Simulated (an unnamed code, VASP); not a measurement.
# SnS: VASP beside the unnamed code

One calculation is typed for both programs; each brings its own data sets. How far apart do they land? The structure shown is the start of the unnamed-code relaxation below; VASP solves that cell, so the two are compared at the walk's first step.

Calculated with the unnamed code; plane waves, with VASP 6.6.1 beside it; PBE.

### Step 1. Starting point

The cell holds 4 atoms: 2 Sn and 2 S. Its edges and angles: a = 4.371 Å, b = 3.642 Å, c = 32.100 Å, α = 90.0°, β = 90.0°, γ = 90.0°. Vacuum lies along c.

### Step 2. The unnamed code: relaxation, PBE

The unnamed code runs on its PAW soft_1 files.

The two programs are compared at the cell with which this relaxation starts, whose forces are those of its first step.

Contents of input.yaml:

```yaml
crystal:
  lattice:
    - [4.37095386, 0.0, 0.0]
    - [0.0, 3.64246155, 0.0]
    - [0.0, 0.0, 32.1]
  atoms:
    - { symbol: Sn, position: [0.1, 0.0, 0.5378241075] }
    - { symbol: S, position: [0.5, 0.5, 0.5317722503] }
    - { symbol: Sn, position: [0.6, 0.5, 0.4621758925] }
    - { symbol: S, position: [0.0, 0.0, 0.4682277497] }
  periodic: [true, true, false]
kpoints:
  mp_grid: { grid: [6, 6, 1] }
hamiltonian:
  xc: pbe
  pseudopotentials: { kind: paw, paw: { folder: soft_1 } }
scf:
  occupations: { method: fermi_dirac, width: 0.02 }
relax:
  f_tol: 0.01
  max_steps: 100
  cell: {}
```

Started as:

```
dft run input.yaml --threads 3 --pin off --max-ram 92160MiB --backend cuda --events-out ev --progress --plain --runs-dir out --devices 1 --max-vram 13GiB
```

Numbers of over 12 decimals in the logs are rounded to 6 here.

What it wrote:

```text
GPUs: using 1 of 1 available (devices: 1).
Engine: dft, x86_64-unknown-linux-gnu
Pseudopotentials: kind: paw
Pseudopotential: Sn, paw, valence charge 14, recommended cutoff 420 eV (normal), soft_1/Sn.paw
Pseudopotential: S, paw, valence charge 6, recommended cutoff 420 eV (normal), soft_1/S.paw
Functional definition: PBE
  parameter kappa = 0.804
  parameter beta = 0.066725
  exchange = pbe_x(kappa = kappa, mu = beta*pi^2/3)
  correlation = pbe_c(beta = beta)
device memory: the entry about to start is reckoned to put 2.6 GiB on a device that reports 66.5 GiB free (of which the cap on the GPU budget leaves the run 13.0 GiB)
GPU FFT provider: cuFFT
GPU libraries: cuBLAS 13.8.2, cuFFT 12.4.0, cuSOLVER 12.3.4
Crystal: 4 atoms, lattice volume = 511.065 Å³
Basis set: ecut = 420 eV, 10005 PW (Γ), exchange–correlation on 60×50×432 points (8 copies of the dense FFT grid, shifted against one another)
Bands: 24, of which v1, the nominal top of the filled ones, is band 20 counted from 1 (19 counted from 0)
Symmetry: 4 space group operations
Space group: Pmn21 (ITA 31), of the structure as read, at distance tolerance 8.0e-5 Å
k-points: 16 of 36 (time reversal used)
Non-local potential: Sn, projectors of the file, l = 0: 2, l = 1: 2, l = 2: 2, l = 3: 1
Non-local potential: S, projectors of the file, l = 0: 2, l = 1: 2, l = 2: 1
PAW form: soft (Blöchl's): semilocal exchange-correlation on the pseudo side does not see the compensation charge
PAW one-centre angular grid: Sn, 590 points (default); XC on 64 Gauss nodes
PAW one-centre angular grid: S, 110 points (default); XC on 64 Gauss nodes
Initial density: superposition of atomic densities (neutral atoms: chi_scale 0, normalization atom)
Initial wavefunctions: pseudopotential atomic-orbital guess
GPU buffer pool allocated for 162000 grid points (all kernels)
GPU transforms: local potential and band sums: pruned to the plane-wave sphere, on 30×25×216
Functional: x = pbe(κ = 0.804, μ = 0.219515), c = pbe(β = 0.066725)
SCF iter   1: F=—  HF=-13853.514357 eV  |F-HF|=—  |Δ(HF+E_count)|=         —  Δρ=1.63e-2  dr2=2.20e0  ethr=3.10e-3  ⟨swp⟩=16.8  Hψ=3448  notcnv=0
preconditioner: auto → Resta (q_TF=auto, 1.784 Å⁻¹)  ε∞=1.4  [insulator: Δε(μ)=1.542 eV  Ē_g=16.601 eV  σ=0.020 eV  W_gap=1.00  n_scr=50 (ndim 8)  ℏωp=10.4 eV  f_vac=0.774  D(μ)=0.00/eV (n_scr^D=0)  ε∞_Penn≈1.4  vacuum switching on, ρ_ref=2.0e-2 e/Å³]
SCF iter   2: F=—  HF=-13852.887052 eV  |F-HF|=—  |Δ(HF+E_count)|=   6.27e-1  Δρ=6.45e-3  dr2=1.83e-1  ethr=3.10e-3  ⟨swp⟩=4.0  Hψ=913  notcnv=0
SCF iter   3: F=—  HF=-13852.865257 eV  |F-HF|=—  |Δ(HF+E_count)|=   2.18e-2  Δρ=2.96e-3  dr2=3.36e-2  ethr=4.58e-4  ⟨swp⟩=4.2  Hψ=989  notcnv=0
SCF iter   4: F=—  HF=-13852.865735 eV  |F-HF|=—  |Δ(HF+E_count)|=   4.78e-4  Δρ=7.30e-4  dr2=4.17e-3  ethr=8.40e-5  ⟨swp⟩=4.0  Hψ=925  notcnv=0
SCF iter   5: F=—  HF=-13852.865281 eV  |F-HF|=—  |Δ(HF+E_count)|=   4.55e-4  Δρ=1.45e-4  dr2=7.74e-5  ethr=1.04e-5  ⟨swp⟩=3.3  Hψ=899  notcnv=0
SCF iter   6: F=—  HF=-13852.865512 eV  |F-HF|=—  |Δ(HF+E_count)|=   2.32e-4  Δρ=5.40e-5  dr2=9.36e-6  ethr=1.94e-7  ⟨swp⟩=3.1  Hψ=930  notcnv=0
SCF iter   7: F=—  HF=-13852.865520 eV  |F-HF|=—  |Δ(HF+E_count)|=   7.77e-6  Δρ=9.48e-6  dr2=5.91e-7  ethr=2.34e-8  ⟨swp⟩=3.3  Hψ=838  notcnv=0
SCF iter   8: F=-13852.865520 eV  HF=-13852.865520 eV  |F-HF|=3.38e-9  |Δ(HF+E_count)|=   2.03e-7  Δρ=2.06e-6  dr2=2.42e-8  ethr=2.50e-10  ⟨swp⟩=8.2  Hψ=2177  notcnv=0
SCF 1 converged in 8 iterations: F = -13852.865520 eV  dr2 = 2.42e-8
  greatest PAW one-centre occupation: 0.992 electrons in one spin orbital (limit 2), on the Sn atom at site 2 (counted from 0), in its partial waves of l = 2
relax step   1: F+E_penalty+E_count = -13852.86552038 eV  Δ(F+E_penalty+E_count) = +0.000e0 eV  max|allowed force component| = 4.036e0 eV/Å  Δτ_max = 0.0000 Å  P = +8.504 N/m  Ω = 511.065 Å³  fix = [c, alpha, beta]  reactions: c +0.000 N/m  (8 SCF iters, dr2 threshold 1.00e-7 eV, accepted)
[...]
relax step   9: F+E_penalty+E_count = -13854.35437699 eV  Δ(F+E_penalty+E_count) = -1.478e-4 eV  max|allowed force component| = 2.070e-3 eV/Å  Δτ_max = 0.0009 Å  P = -0.006 N/m  Ω = 564.341 Å³  energy of the carried Pulay correction = -1.203e-3 eV  fix = [c, alpha, beta]  reactions: c -0.000 N/m  (8 SCF iters, accepted)
[...]
relax step  10: F+E_penalty+E_count = -13854.35621610 eV  Δ(F+E_penalty+E_count) = -1.839e-3 eV  max|allowed force component| = 1.924e-3 eV/Å  Δτ_max = 0.0000 Å  P = +0.007 N/m  Ω = 564.341 Å³  fix = [c, alpha, beta]  reactions: c -0.000 N/m  stress off target by 3.04e-2 N/m on what of the cell is left free  SCF on the basis re-selected at this cell (its energy is not comparable with the rows above)  (7 SCF iters)
basis re-selected at this cell: Δ(F+E_penalty+E_count) = -1.839e-3 eV, ΔP = +0.013 N/m vs the last step (what re-selecting the basis moved, of the pressure what is left beyond the Pulay correction that the steps carried, after the strain that the cell walked since its last selection, with what the two solves' SCF thresholds leave and, on support functions, any second-order correction that the steps lacked; it is no measure of the basis error at this ecutwfc). The dense FFT grid was sized anew with the basis: this SCF ran on 30×30×216 points, the steps before it on 30×25×216, so part of this shift can come from that change (see relax.cell in the input reference). [rest of the remark cut]
SCF converged after 7 iterations
Free energy (F): -13854.356216 eV
Harris-Foulkes:  -13854.356216 eV  (|F-HF|=4.93e-9)
Internal energy: -13854.356216 eV  (E = F + TS)
E sigma→0 (E₀):  -13854.356216 eV
Fermi energy:    -3.845618 eV
--- Per-component energies (eV) ---
  E_band       = -703.324772
  E_kinetic    = 541.343505
  E_local      = -55084.383651  (includes V_loc(G=0)·N_el)
  E_nonlocal   = 359.196111
  E_hartree    = 27232.796081
  E_xc         = -427.901011
  E_vxc        = -323.110117  (∫ρ·V_xc dr)
  E_paw        = -9953.096828  (= ΣΔE_a)
  E_vpaw       = -661.963697  (= ΣTr[D̂ρ^β])
  E_aug_tail   = 0.000590  (compensation charges beyond the density's cutoff)
  E_ewald      = 23477.688985
  E_smearing   = -0.000000  (= −TS)
  E_closure    = 0.000000  (closes the sum)
  Σ components = -13854.356216   (vs F -13854.356216, Δ=0.00e0)
--- Forces (eV/Å), atoms counted from 1 ---
  atom   1  Sn     0.00039488    -0.00000000    -0.00179487
  atom   2  S     -0.00039506     0.00000000     0.00192438
  atom   3  Sn     0.00039488    -0.00000000     0.00179487
  atom   4  S     -0.00039506     0.00000000    -0.00192438
  max |Σ_I F_I| component: 3.59e-7 eV/Å
--- 2D stress c σ (N/m, compression-positive) ---
       -0.016588      -0.000000      -0.000000
       -0.000000       0.030402       0.000000
       -0.000000       0.000000      -0.000000
  P = ½ c Tr σ = 0.0069 N/m
--- Band table (eV; the first three rows and the last of 16) ---
  k-point 0: bands = [... 16 lower, -7.5985, -6.3414, -6.3229, -4.8023, -2.9245, -1.2383 (-1.2383°), -0.8424, -0.5460]
  k-point 1: bands = [... 16 lower, -7.3658, -6.3222, -5.8136, -4.9502, -2.7045, -1.5023 (-1.5023°), -0.9236, -0.8581]
  k-point 2: bands = [... 16 lower, -6.8550, -6.2534, -5.3144, -5.0771, -2.9158, -2.0623, -1.7567, -1.5890]
  k-point 15: bands = [... 16 lower, -7.8352, -7.8352, -6.0972, -6.0972, -1.0133, -1.0133, -0.1392, -0.1392]
  ° read free of the cell's end (the report's vacuum.weakly_bound_levels)
--- Relaxed structure (9 steps of the walk, 8 accepted, 1 SCFs on fresh bases) ---
  F+E_penalty+E_count = -13854.35621610 eV   max|allowed force component| = 1.924e-3 eV/Å   (the final SCF, on the basis selected at the relaxed cell)
  cell:  # Å, volume = 564.3406 Å³
    - [4.320451, -2.5621846909968902e-17, 0]
    - [-2.135153909164075e-17, 4.069183, 0]
    - [0, 0, 32.1]
  atoms:
    - { symbol: Sn, position: [0.090828, 6.109956099784901e-19, 0.544473] }
    - { symbol: S, position: [0.509172, 0.5, 0.535554] }
    - { symbol: Sn, position: [0.590828, 0.5, 0.455527] }
    - { symbol: S, position: [0.00917227, -6.109956099784885e-19, 0.464446] }
```

The job ended after 16 s (1 × NVIDIA H100 80GB HBM3 (shared by up to 6 runs) with 3 threads of AMD EPYC 7R13 (Zen 3), shared host; peak memory 1.1 GiB).

In the SCF lines HF is the Harris–Foulkes energy and dr2 the Hartree energy of the density residual, in eV; the loop may stop once dr2 is under the threshold and the program's other checks hold. Hψ counts applications of the Hamiltonian.

### Step 3. VASP: single point, PBE, start cell

The same cell, functional, mesh and smearing now go to VASP, with its own data sets.

Lines of VASP's logs that name or quote its potential files are left out.

Contents of INCAR:

```
SYSTEM = SnS
PREC = Accurate
ENCUT = 400
EDIFF = 1E-06
NELM = 120
ISMEAR = -1
SIGMA = 0.02
LREAL = .FALSE.
ALGO = Normal
GGA = PE
NBANDS = 26
LORBIT = 11
LWAVE = .FALSE.
LCHARG = .FALSE.
ISIF = 2
LDIPOL = .TRUE.
IDIPOL = 3
DIPOL = 0.5 0.5 0.5
LVHAR = .TRUE.
LASPH = .TRUE.
GGA_COMPAT = .FALSE.
EFERMI = MIDGAP
NELMDL = -8
```

Contents of POSCAR:

```
SnS
1.0
    4.3709540000      0.0000000000      0.0000000000
    0.0000000000      3.6424620000      0.0000000000
    0.0000000000      0.0000000000     32.1000000000
Sn S
2 2
Direct
    0.0999999085      0.0000000000      0.5378241121
    0.5999999085      0.5000000000      0.4621758879
    0.5000000000      0.5000000000      0.5317722430
    0.0000000000      0.0000000000      0.4682277570
```

Contents of KPOINTS:

```
Automatic mesh
0
Gamma
6 6 1
0 0 0
```

Potentials, in the order of the species: Sn_d and S (PBE family, release 64).

Started as:

```
mpirun -np 1 vasp_std
```

What it wrote:

```text
[banner, memory and clock lines left out]
running    1 mpi-ranks, on    1 nodes
 distrk:  each k-point on    1 cores,    1 groups
 distr:  one band on    1 cores,    1 groups

 POSCAR found type information on POSCAR SnS
 POSCAR found :  2 types and       4 ions
 LDA part: xc-table for (Slater+PW92), standard interpolation
 POSCAR, INCAR and KPOINTS ok, starting setup
 FFT: planning ... GRIDC
 FFT: planning ... GRID_SOFT
 FFT: planning ... GRID
 WAVECAR not read
 entering main loop
       N       E                     dE             d eps       ncg     rms          rms(c)
DAV:   1     0.266467768492E+03    0.26647E+03   -0.15870E+04  1080   0.101E+03
DAV:   2     0.184226839802E+02   -0.24805E+03   -0.24363E+03  1038   0.253E+02
DAV:   3    -0.156696041736E+02   -0.34092E+02   -0.33801E+02  1072   0.111E+02
DAV:   4    -0.167225362460E+02   -0.10529E+01   -0.10507E+01  1052   0.233E+01
DAV:   5    -0.167526450949E+02   -0.30109E-01   -0.30089E-01  1154   0.391E+00
DAV:   6    -0.167540107351E+02   -0.13656E-02   -0.13656E-02  1228   0.729E-01
DAV:   7    -0.167540254712E+02   -0.14736E-04   -0.14736E-04  1270   0.799E-02
DAV:   8    -0.167540258793E+02   -0.40811E-06   -0.40817E-06  1040   0.128E-02    0.124E+01
DAV:   9    -0.161209946661E+02    0.63303E+00   -0.14298E+00  1120   0.775E+00    0.805E+00
DAV:  10    -0.160987953612E+02    0.22199E-01   -0.87965E-01  1106   0.503E+00    0.130E+00
DAV:  11    -0.160664317912E+02    0.32364E-01   -0.21553E-01  1082   0.310E+00    0.532E-01
DAV:  12    -0.160654897933E+02    0.94200E-03   -0.17234E-02   966   0.753E-01    0.231E-01
DAV:  13    -0.160653289010E+02    0.16089E-03   -0.16209E-03  1294   0.256E-01    0.106E-01
DAV:  14    -0.160648575605E+02    0.47134E-03   -0.67812E-04  1042   0.134E-01    0.318E-02
[...]
DAV:  20    -0.160656087750E+02   -0.26475E-04   -0.13951E-06   796   0.102E-02    0.811E-03
DAV:  21    -0.160656697457E+02   -0.60971E-04   -0.23431E-06   766   0.749E-03    0.144E-03
DAV:  22    -0.160656962284E+02   -0.26483E-04   -0.59585E-07   742   0.344E-03    0.134E-03
DAV:  23    -0.160657095513E+02   -0.13323E-04   -0.46946E-07   698   0.285E-03    0.210E-03
DAV:  24    -0.160657140693E+02   -0.45180E-05   -0.12871E-07   704   0.283E-03    0.582E-04
DAV:  25    -0.160657169555E+02   -0.28862E-05   -0.80940E-08   688   0.101E-03    0.277E-04
DAV:  26    -0.160657184659E+02   -0.15105E-05   -0.41774E-08   652   0.919E-04    0.154E-04
DAV:  27    -0.160657186450E+02   -0.17902E-06   -0.19427E-09   628   0.367E-04
   1 F= -.16065719E+02 E0= -.16065719E+02  d E =-.665887E-13
```

OUTCAR, selected parts (step 3):

```text
ion  position               nearest neighbor table
   1  0.100  0.000  0.538-   4 2.28   3 2.53   3 2.53   3 3.20   3 3.20   2 3.74   2 3.74   2 3.74
                             2 3.74
   2  0.600  0.500  0.462-   3 2.28   4 2.53   4 2.53   4 3.20   4 3.20   1 3.74   1 3.74   1 3.74
                             1 3.74
   3  0.500  0.500  0.532-   2 2.28   1 2.53   1 2.53   1 3.20   1 3.20
   4  0.000  0.000  0.468-   1 2.28   2 2.53   2 2.53   2 3.20   2 3.20

  LATTYP: Found a simple orthorhombic cell.
 ALAT       =     3.6424620000
 B/A-ratio  =     1.1999998902
 C/A-ratio  =     8.8127206269

 Subroutine GETGRP returns: Found  4 space group operations
 (whereof  2 operations were pure point group operations)

The static configuration has the point symmetry C_1h.
 The point group associated with its full space group is C_2v.

 Found     16 irreducible k-points:

   k-points           NKPTS =     16   k-points in BZ     NKDIM =     16   number of bands    NBANDS=     26

   dimension x,y,z NGX =    30 NGY =   24 NGZ =  210
   dimension x,y,z NGXF=    60 NGYF=   48 NGZF=  420

   ENCUT  =  400.0 eV  29.40 Ry    5.42 a.u.   7.13  5.94 52.35*2*pi/ulx,y,z

   NELECT =      40.0000    total number of electrons

 k-points in reciprocal lattice and weights: Automatic mesh
   0.00000000  0.00000000  0.00000000       0.028
   0.16666667  0.00000000  0.00000000       0.056
   0.33333333  0.00000000  0.00000000       0.056
   0.50000000  0.00000000  0.00000000       0.028
   0.00000000  0.16666667  0.00000000       0.056
   0.16666667  0.16666667  0.00000000       0.111
   0.33333333  0.16666667  0.00000000       0.111
   0.50000000  0.16666667  0.00000000       0.056
   0.00000000  0.33333333  0.00000000       0.056
[...]
0.33333333  0.50000000  0.00000000       0.056
   0.50000000  0.50000000  0.00000000       0.028

 dipolmoment           0.000000      0.000000     -0.000000 electrons x Angstroem

 average (electrostatic) potential at core
       1-109.2990       2-109.2990       3 -94.3903       4 -94.3903

 E-fermi :  -2.1574

 k-point     1 :       0.0000    0.0000    0.0000
  band No.  band energies     occupation
    ...
     16      -6.4748      2.00000
     17      -6.3669      2.00000
     18      -5.0132      2.00000
     19      -4.6397      2.00000
     20      -2.8479      2.00000
     21      -0.7701      0.00000
     22       0.1006      0.00000
     23       1.3139      0.00000
     24       1.4795      0.00000
     25       2.0592      0.00000
    ...

 k-point     2 :       0.1667    0.0000    0.0000
  band No.  band energies     occupation
    ...
     16      -6.6963      2.00000
     17      -6.2055      2.00000
     18      -4.6480      2.00000
     19      -3.9589      2.00000
     20      -3.1468      2.00000
     21      -0.4696      0.00000
     22       0.3028      0.00000
     23       0.4845      0.00000
     24       1.6431      0.00000
     25       1.6833      0.00000
    ...

 k-point     3 :       0.3333    0.0000    0.0000
  band No.  band energies     occupation
    ...
     16      -5.8585      2.00000
     17      -5.7669      2.00000
     18      -4.7874      2.00000
     19      -3.5696      2.00000
     20      -2.7235      2.00000
     21      -0.6118      0.00000
     22       0.1941      0.00000
     23       0.6685      0.00000
     24       1.0167      0.00000
     25       2.1687      0.00000
    ...

  Total        8.3376296      8.5211121     16.1629310      0.0000000      0.0000000      0.0000000
  in kB       26.1382726     26.7134859     50.6704084      0.0000000      0.0000000      0.0000000
  external PRESSURE =      34.5073889 kB  Pullay stress =       0.0000000 kB

  energy-cutoff  :      400.00
  volume of cell :      511.07
      direct lattice vectors                 reciprocal lattice vectors
     4.370954000  0.000000000  0.000000000     0.228783007  0.000000000  0.000000000
     0.000000000  3.642462000  0.000000000     0.000000000  0.274539583  0.000000000
     0.000000000  0.000000000 32.100000000     0.000000000  0.000000000  0.031152648

 POSITION                                       TOTAL-FORCE (eV/Angst)
 -----------------------------------------------------------------------------------
      0.43710      0.00000     17.26415        -0.533037      0.000000      4.001748
      2.62257      1.82123     14.83585        -0.533037      0.000000     -4.001748
      2.18548      1.82123     17.06989         0.533037      0.000000      3.182471
      0.00000      0.00000     15.03011         0.533037      0.000000     -3.182471
 -----------------------------------------------------------------------------------
    total drift:                                0.000054      0.000000     -0.000000

  FREE ENERGIE OF THE ION-ELECTRON SYSTEM (eV)
  ---------------------------------------------------
  free  energy   TOTEN  =       -16.0657186450 eV

  energy  without entropy=      -16.0657186450  energy(sigma->0) =      -16.06571864

 vacuum level on the upper side and lower side of the slab         2.070         2.070

 total charge
# of ion       s       p       d       tot
------------------------------------------
    1        1.326   0.984  10.065  12.376
    2        1.326   0.984  10.065  12.376
    3        1.354   2.450   0.000   3.804
    4        1.354   2.450   0.000   3.804
--------------------------------------------------
tot          5.359   6.869  20.131  32.359

[... 3 further parts left out ...]
```

### Step 4. Side by side

Known differences besides the potentials themselves: the unnamed code cuts the interaction across the vacuum, VASP repeats the sheet with a dipole correction (LDIPOL); the cutoff is 420 eV in the unnamed code and 400 eV in VASP. Total energies have different zeros and are not compared.

Forces (eV/Å; atoms numbered as in POSCAR):

| atom | unnamed code x, y, z | VASP x, y, z |
| --- | --- | --- |
| Sn1 | -0.514, 0.000, 4.036 | -0.533, 0.000, 4.002 |
| Sn2 | -0.514, 0.000, -4.036 | -0.533, 0.000, -4.002 |
| S3 | 0.514, 0.000, 3.212 | 0.533, 0.000, 3.182 |
| S4 | 0.514, 0.000, -3.212 | 0.533, 0.000, -3.182 |

The forces differ by 22 meV/Å r.m.s., which is 1.0 % of the r.m.s. force of 2.110 eV/Å (both taken over all components). Where the cell holds vacuum, a pressure given here is an average over it and none of the material.

### Step 5. What came out

```
r.m.s. force difference (single point, PBE, start cell) : 1.0 % of the r.m.s. force
```

**Reading.** The r.m.s. force difference is 1.0 % of the r.m.s. force (single point, PBE, start cell), within the 3 % picked in this series as the mark of a large difference. How closely two codes agree says nothing of how well the functional describes the real material.

[Lines on the potential files, build, host, timing and source positions are cut from VASP's logs without a mark.]

[Logs are printed without paths, hosts, clocks, repeated set-up lines and the standing remarks that a program may print on its own settings, such as how far it seeks lower states.]

[Hosts, paths, dates, database ids (printed as entryN), source tags and the programs' standing remarks are cut or masked in the printed files.]

[VASP runs that did not converge can be left out without a line of their own.]
